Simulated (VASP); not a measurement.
The input files of a VASP run:

POSCAR:
```
CuAu
1
    2.8560000000     0.0000000000     0.0000000000
    0.0000000000     2.8560000000     0.0000000000
    0.0000000000     0.0000000000     3.7434000000
Cu Au
1 1
Selective dynamics
Direct
  0.0420168067   0.0175070028   0.0000000000 F F F
  0.5000000000   0.5000000000   0.5000000000 F F F
```

**KPOINTS**
```
Automatic mesh
0
Gamma
10 10 7
0 0 0
```

**INCAR**
```
SYSTEM = CuAu
PREC = Accurate
ENCUT = 400
EDIFF = 1E-6
NELM = 100
ALGO = Normal
LREAL = .FALSE.
LASPH = .TRUE.
ISMEAR = 1
SIGMA = 0.1
GGA = PE
LMAXMIX = 6
LWAVE = .FALSE.
LCHARG = .FALSE.
ISIF = 2
IBRION = 2
NSW = 40
EDIFFG = -0.01
```

POTCAR, in this order: Cu Au (PBE.64 set). Program: vasp_std.

The run wrote:

### standard output
```
 POSCAR found type information on POSCAR CuAu
 POSCAR found :  2 types and       2 ions
 Reading from existing POTCAR
 Reading from existing POTCAR
 LDA part: xc-table for (Slater+PW92), standard interpolation
 POSCAR, INCAR and KPOINTS ok, starting setup
 WAVECAR not read
 entering main loop
       N       E                     dE             d eps       ncg     rms          rms(c)
DAV:   1     0.116365067655E+03    0.11637E+03   -0.95403E+03  6406   0.173E+03
DAV:   2    -0.399773606402E+01   -0.12036E+03   -0.11456E+03  6450   0.301E+02
DAV:   3    -0.794194981940E+01   -0.39442E+01   -0.38703E+01  7780   0.637E+01
DAV:   4    -0.798474208188E+01   -0.42792E-01   -0.42774E-01  7119   0.579E+00
DAV:   5    -0.798606701113E+01   -0.13249E-02   -0.13249E-02  9427   0.112E+00    0.107E+01
DAV:   6    -0.756270646467E+01    0.42336E+00   -0.90456E+00  6371   0.880E+01    0.554E+00
DAV:   7    -0.707199062432E+01    0.49072E+00   -0.31765E+00  7871   0.936E+01    0.527E+00
DAV:   8    -0.703508966345E+01    0.36901E-01   -0.21502E-01  8965   0.110E+01    0.272E+00
DAV:   9    -0.702850708491E+01    0.65826E-02   -0.26738E-02  9717   0.427E+00    0.240E-01
DAV:  10    -0.702765951920E+01    0.84757E-03   -0.63202E-03  9413   0.161E+00    0.127E-01
DAV:  11    -0.702763341331E+01    0.26106E-04   -0.50696E-04  9227   0.754E-01    0.515E-02
DAV:  12    -0.702761353578E+01    0.19878E-04   -0.70544E-05  8457   0.292E-01    0.137E-02
DAV:  13    -0.702761235587E+01    0.11799E-05   -0.29874E-06  6691   0.297E-02    0.206E-03
DAV:  14    -0.702761232061E+01    0.35257E-07   -0.57823E-07  3674   0.918E-03
   1 F= -.70276123E+01 E0= -.70274792E+01  d E =-.702761E+01
 curvature:   0.00 expect dE= 0.000E+00 dE for cont linesearch  0.000E+00
 trial: gam= 0.00000 g(F)=  0.000E+00 g(S)=  0.000E+00 ort = 0.000E+00 (trialstep = 0.100E+01)
 search vector abs. value=  0.100E-09
 reached required accuracy - stopping structural energy minimisation
```

File OUTCAR:
```
------------------------ aborting loop because EDIFF is reached ----------------------------------------
  FORCE on cell =-STRESS in cart. coord.  units (eV):
  Direction    XX          YY          ZZ          XY          YZ          ZX
  --------------------------------------------------------------------------------------
  Total       -0.3707804     -0.2602432     -0.3153198      0.0601134      0.0000000      0.0000000
  in kB      -19.4556040    -13.6554925    -16.5454727      3.1542721      0.0000000      0.0000000
  external PRESSURE =     -16.5521897 kB  Pullay stress =       0.0000000 kB
  volume of cell :       30.53
      direct lattice vectors                 reciprocal lattice vectors
     2.856000000  0.000000000  0.000000000     0.350140056  0.000000000  0.000000000
     0.000000000  2.856000000  0.000000000     0.000000000  0.350140056  0.000000000
     0.000000000  0.000000000  3.743400000     0.000000000  0.000000000  0.267136827
 POSITION                                       TOTAL-FORCE (eV/Angst)
 -----------------------------------------------------------------------------------
      0.12000      0.05000      0.00000        -0.330352     -0.144410      0.000000
      1.42800      1.42800      1.87170         0.330352      0.144410      0.000000
 -----------------------------------------------------------------------------------
    total drift:                                0.000364      0.000470     -0.000049
  FREE ENERGIE OF THE ION-ELECTRON SYSTEM (eV)
  ---------------------------------------------------
  free  energy   TOTEN  =        -7.0276123206 eV

  energy  without entropy=       -7.0272128122  energy(sigma->0) =       -7.02747915

 reached required accuracy - stopping structural energy minimisation
```
(Selected blocks of OUTCAR.)

Problem. Read input and log: which fault does this run have?
(A) ISPIN is misspelt, so the run is not spin-polarised
(B) the lattice was typed in bohr, and VASP reads ångström
(C) MAGMOM holds more values than there are atoms
(D) selective dynamics freezes every atom

Solution. D, selective dynamics freezes every atom. The run ends without an error. Against the sound run, the energy per atom (σ→0) goes up by 0.012 eV/atom; the pressure increases by 0.70 GPa; the largest force rises by 0.355 eV/Å.

To mend it, correct POSCAR.
**POSCAR**
```
CuAu
1
    2.8560000000     0.0000000000     0.0000000000
    0.0000000000     2.8560000000     0.0000000000
    0.0000000000     0.0000000000     3.7434000000
Cu Au
1 1
Direct
  0.0420168067   0.0175070028   0.0000000000
  0.5000000000   0.5000000000   0.5000000000
```
The mended run (PBE GGA, plane waves, VASP's PBE PAW potentials (set 64)) converges, and its OSZICAR ends with
```
   3 F= -.70510202E+01 E0= -.70508462E+01  d E =-.234079E-01
```

The compound is CuAu in the L1_0 structure. The cell was not relaxed at this level, atoms are displaced from their ideal sites.
